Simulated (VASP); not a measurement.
HPbNO4:

```xyz
7
Lattice="-2.3340 2.3340 3.6127 2.3340 -2.3340 3.6127 2.3340 2.3340 -3.6127" Properties=species:S:1:pos:R:3 pbc="T T T"
H     0.0000    2.3340    1.8063
Pb    0.0000    0.0000    3.6127
N     0.0000    0.0000    0.0000
O     1.2599    0.7212    0.9285
O     0.7212    3.4081   -0.9285
O     1.0741    1.6128    4.5411
O     1.6128   -1.0741    2.6842
```

The cell was built by a generator and needn't be a form met in nature.

| Quantity | Value |
| --- | --- |
| Program | VASP 6.6.1 |
| Task | relaxation of cell and atoms |
| Functional | PBE |
| Potentials or basis | VASP PAW PBE potentials, release 64 (H, Pb_d, N, O) |
| Cutoff | 520 eV |
| k mesh | 5 × 5 × 5 |
| Occupations | gaussian, width 0.15 eV |
| Spin | no spin polarisation |

At the start: pressure -1.1 GPa; volume 11.25 Å³/atom.

**Question.** Where does the relaxation end?

**Answer.** Over 23 steps the energy falls by 971.8 meV/atom and the volume is 11.01 Å³/atom (-2.1 %); space group I-4 (No. 82, to 0.05 Å).

The path:
```tsv
step	energy change (eV)	largest force (eV/Å)	pressure (GPa)	volume (Å³)
1	0.0000	2.7302	-1.08	78.72
2	-1.9166	4.5297	-3.84	77.86
3	-4.1927	5.0949	14.96	75.40
4	-4.6413	2.5546	-1.04	76.61
5	-5.0061	1.2624	2.59	76.19
6	-5.0248	1.1969	3.90	76.07
7	-5.4017	3.5551	10.24	79.34
8	-5.4588	2.5600	8.13	78.54
9	-5.9078	1.2820	0.52	82.30
10	-5.9890	0.8773	-3.28	84.43
11	-5.9905	0.8587	-3.66	84.67
12	-6.0790	0.7813	-3.61	83.79
13	-6.2948	0.7752	-3.40	81.19
14	-6.4119	1.5388	-1.19	76.12
15	-6.4316	1.2321	-2.16	77.69
16	-6.5261	0.9181	0.49	76.33
17	-6.6008	0.4956	5.74	73.77
18	-6.6867	0.4069	4.14	74.60
19	-6.7907	0.3501	-0.69	77.09
20	-6.7911	0.3303	-0.41	76.92
21	-6.7999	0.1348	0.48	76.83
22	-6.8001	0.1490	0.57	76.81
23	-6.8029	0.0374	0.06	77.09
```

Final structure:
```xyz
7
Lattice="-2.4469 2.4469 3.2190 2.4469 -2.4469 3.2190 2.4469 2.4469 -3.2190" Properties=species:S:1:pos:R:3 pbc="T T T"
H     0.0000    2.4469    1.6095
Pb    0.0000    0.0000    3.2190
N     2.4469   -2.4469    3.2190
O     0.5016    1.0288    0.8202
O    -1.4181    1.9453    2.3988
O    -0.5016    3.8650    0.8202
O     1.4181    2.9485    2.3988
```

Caveat: the relaxation stopped at a loose force limit of 0.08 eV/Å, so its end isn't a converged minimum.

The PBE cell relaxation behind this (7 atoms in its input) took 11 min of wall time on one MPI rank of Intel Xeon Platinum 8175M (Skylake/Cascade Lake). Command: `mpirun -np 1 vasp_std > vasp.out`. The host was shared with other jobs.
